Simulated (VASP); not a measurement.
# Ca3La (Pm-3m) in VASP: notebook

The runs below take Ca3La through single point, relaxation of cell and atoms, with PBEsol.

Program: VASP 6.6.1. These are calculated values, not measurements. Logs are shortened: lines on timing, memory, paths and dates and some standing lists are left out, and cuts for length are marked.

### Step 1. The cell of the first run

Symmetry: Pm-3m, No. 221, cubic system. Conventional cell: a = 5.366 Å, b = 5.366 Å, c = 5.366 Å, α = 90.00°, β = 90.00°, γ = 90.00°. La (site symmetry m-3m) has 12 Ca at 3.79 Å within 5.0 Å. Within 5.0 Å of Ca (site symmetry 4/mmm) lie 4 La at 3.79 Å and 8 Ca at 3.79 Å.

### Step 2. Single point, PBEsol

Contents of INCAR:

```
SYSTEM = Ca3La
PREC     = Accurate       ! precision mode
ENCUT    = 520            ! plane-wave cutoff, eV
EDIFF    = 1E-6           ! SCF threshold, eV
ISMEAR   = 1              ! smearing method
SIGMA    = 0.05           ! smearing width, eV
LREAL    = .False.        ! projectors in reciprocal space
LASPH    = .True.         ! aspherical terms in the spheres
NELM     = 80             ! most SCF steps
ALGO     = Normal         ! electronic algorithm
ISIF     = 2              ! what is computed and relaxed
LWAVE    = .False.        ! write WAVECAR
LCHARG   = .False.        ! write CHGCAR
GGA      = PS             ! functional
NBANDS   = 28             ! bands
```

Contents of KPOINTS:

```
regular mesh
0
Gamma
  4 4 4
  0 0 0
```

Contents of POSCAR:

```
Ca3La
1.0
    5.3659460395      0.0000000000      0.0000000000
    0.0000000000      5.3659460395      0.0000000000
    0.0000000000      0.0000000000      5.3659460395
La Ca
1 3
Direct
    0.0000000000      0.0000000000      0.0000000000
    0.0000000000      0.5000000000      0.5000000000
    0.5000000000      0.0000000000      0.5000000000
    0.5000000000      0.5000000000      0.0000000000
```

Potentials or basis: VASP PAW PBE potentials, release 64 (La, Ca_sv).

Run with:

```console
cat potpaw_PBE.64/La/POTCAR potpaw_PBE.64/Ca_sv/POTCAR > POTCAR
mpirun -np 1 vasp_std > vasp.out
```

OUTCAR:

```text
SYSTEM = Ca3La
   PREC = Accurate
   ENCUT = 520
   EDIFF = 1E-6
   ISMEAR = 1
   LREAL = .False.
   LASPH = .True.
   NELM = 80
   ISIF = 2
   GGA = PS

 ion  position               nearest neighbor table
   1  0.000  0.000  0.000-
   2  0.000  0.500  0.500-
   3  0.500  0.000  0.500-
   4  0.500  0.500  0.000-

  LATTYP: Found a simple cubic cell.
 ALAT       =     5.3659460395

  Lattice vectors:

 A1 = (   5.3659460395,   0.0000000000,   0.0000000000)
 A2 = (   0.0000000000,   5.3659460395,   0.0000000000)
 A3 = (   0.0000000000,   0.0000000000,   5.3659460395)

Analysis of symmetry for initial positions (statically):
=====================================================================
 Subroutine PRICEL returns:
 Original cell was already a primitive cell.

 Routine SETGRP: Setting up the symmetry group for a
 simple cubic supercell.

 Subroutine GETGRP returns: Found 48 space group operations
 (whereof 48 operations were pure point group operations)
 out of a pool of 48 trial point group operations.

The static configuration has the point symmetry O_h .

Analysis of symmetry for dynamics (positions and initial velocities):
=====================================================================
 Subroutine PRICEL returns:
 Original cell was already a primitive cell.

 Routine SETGRP: Setting up the symmetry group for a
 simple cubic supercell.

 Subroutine GETGRP returns: Found 48 space group operations
 (whereof 48 operations were pure point group operations)
 out of a pool of 48 trial point group operations.

The dynamic configuration has the point symmetry O_h .

 Subroutine INISYM returns: Found 48 space group operations
 (whereof 48 operations are pure point group operations),
 and found     1 'primitive' translations

----------------------------------------------------------------------------------------

                                     Primitive cell

  volume of cell :     154.5037

  direct lattice vectors                    reciprocal lattice vectors
     5.365946039  0.000000000  0.000000000     0.186360428  0.000000000  0.000000000
     0.000000000  5.365946039  0.000000000     0.000000000  0.186360428  0.000000000
     0.000000000  0.000000000  5.365946039     0.000000000  0.000000000  0.186360428

  length of vectors
     5.365946039  5.365946039  5.365946039     0.186360428  0.186360428  0.186360428

  position of ions in fractional coordinates (direct lattice)
     0.000000000  0.000000000  0.000000000
     0.000000000  0.500000000  0.500000000
     0.500000000  0.000000000  0.500000000
     0.500000000  0.500000000  0.000000000

  ion indices of the primitive-cell ions
   primitive index   ion index
                 1           1
                 2           2
                 3           3
                 4           4

----------------------------------------------------------------------------------------

 KPOINTS: regular mesh

Automatic generation of k-mesh.
 Grid dimensions read from file:
 generate k-points for:    4    4    4

 Generating k-lattice:

  Cartesian coordinates                     Fractional coordinates (reciprocal lattice)
     0.046590107  0.000000000  0.000000000     0.250000000  0.000000000  0.000000000
     0.000000000  0.046590107  0.000000000     0.000000000  0.250000000  0.000000000
     0.000000000  0.000000000  0.046590107     0.000000000  0.000000000  0.250000000

  Length of vectors
     0.046590107  0.046590107  0.046590107

  Shift w.r.t. Gamma in fractional coordinates (k-lattice)
     0.000000000  0.000000000  0.000000000

 Subroutine IBZKPT returns following result:
 ===========================================

 Found     10 irreducible k-points:

 Following reciprocal coordinates:
            Coordinates               Weight
  0.000000  0.000000  0.000000      1.000000
  0.250000  0.000000  0.000000      6.000000
  0.500000  0.000000  0.000000      3.000000
  0.250000  0.250000  0.000000     12.000000
  0.500000  0.250000  0.000000     12.000000
  0.500000  0.500000  0.000000      3.000000
  0.250000  0.250000  0.250000      8.000000
  0.500000  0.250000  0.250000     12.000000
  0.500000  0.500000  0.250000      6.000000
  0.500000  0.500000  0.500000      1.000000
   k-points           NKPTS =     10   k-points in BZ     NKDIM =     10   number of bands    NBANDS=     28
   number of dos      NEDOS =    301   number of ions     NIONS =      4
   total plane-waves  NPLWV =  64000
   dimension x,y,z NGX =    40 NGY =   40 NGZ =   40
   dimension x,y,z NGXF=    80 NGYF=   80 NGZF=   80
   ions per type =               1   3
   NGX,Y,Z   is equivalent  to a cutoff of  12.39, 12.39, 12.39 a.u.
   NGXF,Y,Z  is equivalent  to a cutoff of  24.79, 24.79, 24.79 a.u.
 SYSTEM =  Ca3La
   PREC   = accura    normal or accurate (medium, high low for compatibility)
   ISTART =      0    job   : 0-new  1-cont  2-samecut
   ICHARG =      2    charge: 1-file 2-atom 10-const
   ISPIN  =      1    spin polarized calculation?
   LNONCOLLINEAR =      F non collinear calculations
   LSORBIT =      F    spin-orbit coupling
   LASPH  =      T    aspherical Exc in radial PAW
   ENCUT  =  520.0 eV  38.22 Ry    6.18 a.u.   9.98  9.98  9.98*2*pi/ulx,y,z
   NELM   =     80;   NELMIN=  2; NELMDL= -5     # of ELM steps
   EDIFF  = 0.1E-05   stopping-criterion for ELM
   LREAL  =      F    real-space projection
   EDIFFG = 0.1E-04   stopping-criterion for IOM
   NSW    =      0    number of steps for IOM
   IBRION =     -1    ionic relax: 0-MD 1-quasi-New 2-CG
   NFREE  =      0    steps in history (QN), initial steepest desc. (CG)
   ISIF   =      2    stress and relaxation
   ISYM   =      2    0-nonsym 1-usesym 2-fastsym
   POTIM  = 0.5000    time-step for ionic-motion
   TEBEG  =    0.0;   TEEND  =   0.0 temperature during run
   PSTRESS=    0.0 pullay stress
   NELECT =      41.0000    total number of electrons
   NUPDOWN=      -1.0000    fix difference up-down
   EMIN   =  10.00;   EMAX   =-10.00  energy-range for DOS
   EFERMI =   0.00;   METHOD = LEGACY
   ISMEAR =     1;   SIGMA  =   0.05  broadening in eV -4-tet -1-fermi 0-gaus
   EFERMI_NEDOS =   21; number of points for ismear=-14 and -15
   IALGO  =     38    algorithm
   IMIX   =      4    mixing-type and parameters
     AMIX     =   0.40;   BMIX     =  1.00
     AMIX_MAG =   1.60;   BMIX_MAG =  1.00
  volume/ion in A,a.u.               =      38.63       260.66
  Fermi-wavevector in a.u.,A,eV,Ry     =   1.052018  1.988026 15.058136  1.106742
  Thomas-Fermi vector in A             =   2.187084
   LORBIT       =      0    0 simple, 1 ext, 2 COOP (PROOUT), +10 PAW based schemes
   GGA     = PS    functional components
   LHFCALC =     F    Hartree Fock is set to
   AEXX    =    0.0000 exact exchange contribution
   IVDW    =     0    specifies the selected vdW correction
   LEPSILON=     F    determine dielectric tensor
   LRPA    =     F    only Hartree local field effects (RPA)
 non-spin polarized calculation
 Methfessel and Paxton  Order N= 1 SIGMA  =   0.05
  energy-cutoff  :      520.00
  volume of cell :      154.50
 maximum number of plane-waves:      4224
 NGX is ok and might be reduce to    40
   NGX = 19   NGY = 19   NGZ = 19

 number of electron      40.9999988 magnetization

 Free energy of the ion-electron system (eV)
  ---------------------------------------------------
  ext. energy  EPLUGINS =         0.00000000
  ---------------------------------------------------
  free energy    TOTEN  =       -11.26944976 eV

  energy without entropy =      -11.27098191  energy(sigma->0) =      -11.26996048

 E-fermi :   3.5222     XC(G=0):  -8.4685

 val. band max:        3.4737857726   @ k =   0.0000   0.0000   0.0000
 cond. band min:       3.5381880019   @ k =   0.2500   0.0000   0.0000
 fundamental gap:      0.0644022293
 Fermi energy:         3.5221868051

 k-point     1 :       0.0000    0.0000    0.0000
  band No.  band energies     occupation
      1     -37.9132      2.00000
      2     -37.8918      2.00000
      3     -37.8918      2.00000
      4     -29.7556      2.00000
      5     -19.0677      2.00000
      6     -19.0677      2.00000
[... 20 lines left out ...]
     27       4.8255      0.00000
     28       4.8272      0.00000

 k-point     2 :       0.2500    0.0000    0.0000
  band No.  band energies     occupation
      1     -37.9105      2.00000
      2     -37.8945      2.00000
      3     -37.8918      2.00000
      4     -29.7555      2.00000
      5     -19.0572      2.00000
      6     -19.0572      2.00000
[... 20 lines left out ...]
     27       4.7605      0.00000
     28       4.7688      0.00000

 k-point     3 :       0.5000    0.0000    0.0000
  band No.  band energies     occupation
      1     -37.9060      2.00000
      2     -37.8989      2.00000
      3     -37.8917      2.00000
      4     -29.7554      2.00000
      5     -19.0438      2.00000
      6     -19.0438      2.00000
[... 20 lines left out ...]
     27       4.6457      0.00000
     28       4.8051      0.00000

 k-point     4 :       0.2500    0.2500    0.0000
  band No.  band energies     occupation
      1     -37.9080      2.00000
      2     -37.8953      2.00000
      3     -37.8933      2.00000
      4     -29.7554      2.00000
      5     -19.0654      2.00000
      6     -19.0462      2.00000
[... 20 lines left out ...]
     27       4.7358      0.00000
     28       4.7739      0.00000

 k-point     5 :       0.5000    0.2500    0.0000
  band No.  band energies     occupation
      1     -37.9039      2.00000
      2     -37.8989      2.00000
      3     -37.8938      2.00000
      4     -29.7553      2.00000
      5     -19.0611      2.00000
      6     -19.0315      2.00000
[... 20 lines left out ...]
     27       4.7592      0.00000
     28       4.7973      0.00000

 k-point     6 :       0.5000    0.5000    0.0000
  band No.  band energies     occupation
      1     -37.8989      2.00000
      2     -37.8989      2.00000
      3     -37.8988      2.00000
      4     -29.7551      2.00000
      5     -19.0714      2.00000
      6     -19.0337      2.00000
[... 20 lines left out ...]
     27       4.5373      0.00000
     28       4.8078      0.00000

 k-point     7 :       0.2500    0.2500    0.2500
  band No.  band energies     occupation
      1     -37.9060      2.00000
      2     -37.8953      2.00000
      3     -37.8953      2.00000
      4     -29.7552      2.00000
      5     -19.0846      2.00000
      6     -19.0200      2.00000
[... 20 lines left out ...]
     27       4.7993      0.00000
     28       4.8024      0.00000

 k-point     8 :       0.5000    0.2500    0.2500
  band No.  band energies     occupation
      1     -37.9024      2.00000
      2     -37.8989      2.00000
      3     -37.8953      2.00000
      4     -29.7550      2.00000
      5     -19.0906      2.00000
      6     -19.0204      2.00000
[... 20 lines left out ...]
     27       4.7928      0.00000
     28       4.8265      0.00000

 k-point     9 :       0.5000    0.5000    0.2500
  band No.  band energies     occupation
      1     -37.8988      2.00000
      2     -37.8988      2.00000
      3     -37.8988      2.00000
      4     -29.7547      2.00000
      5     -19.1060      2.00000
      6     -19.0361      2.00000
[... 20 lines left out ...]
     27       4.8306      0.00000
     28       4.8784      0.00000

 k-point    10 :       0.5000    0.5000    0.5000
  band No.  band energies     occupation
      1     -37.8988      2.00000
      2     -37.8988      2.00000
      3     -37.8988      2.00000
      4     -29.7544      2.00000
      5     -19.1277      2.00000
      6     -19.0386      2.00000
[... 20 lines left out ...]
     27       4.8895      0.00000
     28       4.9409      0.00000

------------------------ aborting loop because EDIFF is reached ----------------------------------------

  FORCE on cell =-STRESS in cart. coord.  units (eV):
  Direction    XX          YY          ZZ          XY          YZ          ZX
  --------------------------------------------------------------------------------------
  -------------------------------------------------------------------------------------
  Total        0.3554517      0.3554517      0.3554517     -0.0000000     -0.0000000      0.0000000
  in kB        3.6859745      3.6859745      3.6859745     -0.0000000     -0.0000000      0.0000000
  external PRESSURE =       3.6859745 kB  Pullay stress =       0.0000000 kB

 VOLUME and BASIS-vectors are now :
 -----------------------------------------------------------------------------
  energy-cutoff  :      520.00
  volume of cell :      154.50
      direct lattice vectors                 reciprocal lattice vectors
     5.365946039  0.000000000  0.000000000     0.186360428  0.000000000  0.000000000
     0.000000000  5.365946039  0.000000000     0.000000000  0.186360428  0.000000000
     0.000000000  0.000000000  5.365946039     0.000000000  0.000000000  0.186360428

 POSITION                                       TOTAL-FORCE (eV/Angst)
 -----------------------------------------------------------------------------------
      0.00000      0.00000      0.00000         0.000000      0.000000      0.000000
      0.00000      2.68297      2.68297         0.000000      0.000000      0.000000
      2.68297      0.00000      2.68297         0.000000      0.000000      0.000000
      2.68297      2.68297      0.00000         0.000000      0.000000      0.000000
 -----------------------------------------------------------------------------------
    total drift:                               -0.000000      0.000000     -0.000000

  FREE ENERGIE OF THE ION-ELECTRON SYSTEM (eV)
  ---------------------------------------------------
  free  energy   TOTEN  =       -11.2694497587 eV

  energy  without entropy=      -11.2709819126  energy(sigma->0) =      -11.26996048
```

Run time: 68 s. Hardware: 1 thread of Intel Xeon 8259CL, shared host; peak memory 0.26 GiB.

Results:

```
Free energy            : -11.2694 eV
Pressure               : 0.4 GPa
Band gap on the k mesh : zero (an odd number of electrons rules out a gap without spin polarisation)
```

Caveat: the PAW data sets were made with another functional, which shifts forces and pressure a little; spin-orbit coupling is left out, which moves the levels of the heavy elements.

(Part 1 of 2 ends here.)

The gap in the log of VASP goes by the Fermi energy; the results here count the filled bands.